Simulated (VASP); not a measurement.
# C₂H₂, molecular dynamics at constant energy: which settings are enough?

C₂H₂, molecule in box, 4 atoms in the cell. PBE, molecular dynamics; PAW potentials C, H (PBE set). VASP 6.6.1.

Wanted: spread of the conserved energy within 1 meV/atom.

Ensemble: NVE; Temperature set (K): 600; Hydrogen mass (amu): natural.

POSCAR:
```
HC
1.0
   10.0000000000      0.0000000000      0.0000000000
    0.0000000000     13.0000000000      0.0000000000
    0.0000000000      0.0000000000     11.0000000000
C H
2 2
Direct
    0.5168500000      0.4599153800      0.5213090900
    0.4857500000      0.5433153800      0.4848727300
    0.5445200000      0.3857307700      0.5537181800
    0.4580800000      0.6175000000      0.4524636400
```

## Time step (fs)

| Time step (fs) | Spread of the conserved energy (meV/atom) | Time (s) |
|---|---|---|
| 3 | no result | 111 |
| 2 | 21.7 | 90 |
| 1.5 | 8.3 | 93 |
| 1 | 3.2 | 103 |
| 0.75 | 1.6 | 102 |
| 0.5 | 0.7 | 142 |
| 0.25 (reference) | 0.2 | 306 |

Chosen: 0.5, the loosest value from which every tighter one stays within the tolerance.

## All choices together

| Input | Spread of the conserved energy (meV/atom) | Time (s) |
|---|---|---|
| chosen settings | 0.7 | 142 |
| reference settings throughout | 0.2 | 306 |

The tolerance is met.

## The input

INCAR:
```
ALGO     = Normal         # electronic algorithm
ANDERSEN_PROB= 0.0          
EDIFF    = 1E-6           # SCF threshold, eV
ENCUT    = 400            # plane-wave cutoff, eV
GGA      = PE             # functional
IBRION   = 0              # ionic algorithm
ISIF     = 0              # what is computed and relaxed
ISMEAR   = 0              # smearing method
ISYM     = 0            
LASPH    = T              # aspherical terms in the spheres
LCHARG   = F              # write CHGCAR
LREAL    = Auto         
LWAVE    = F              # write WAVECAR
MDALGO   = 1            
NCORE    = 4            
NELM     = 60             # most SCF steps
NELMIN   = 4            
NSW      = 80             # ionic steps
POTIM    = 0.5            # step
PREC     = Normal         # precision mode
RANDOM_SEED= 714455 0 0   
SIGMA    = 0.05           # smearing width, eV
TEBEG    = 600           
```

KPOINTS:
```
k-points
0
Gamma
  1 1 1
```

Commands:
```
cat potpaw_PBE.64/C/POTCAR potpaw_PBE.64/H/POTCAR > POTCAR
mpirun -np 4 vasp_gam > vasp.out
```

Limits: 40 fs of 4 atoms are too short for converged averages.

The chosen input took VASP 6.6.1 142 s on 4 cores (Intel Xeon Platinum 8488C (Sapphire Rapids)), a shared host.

## An input that fails: time step far too long

It runs to its end, but gives no usable result.

Changed tags against the starting input:
```
- NSW = 80
- POTIM = 0.5
+ NSW = 20
+ POTIM = 5
```
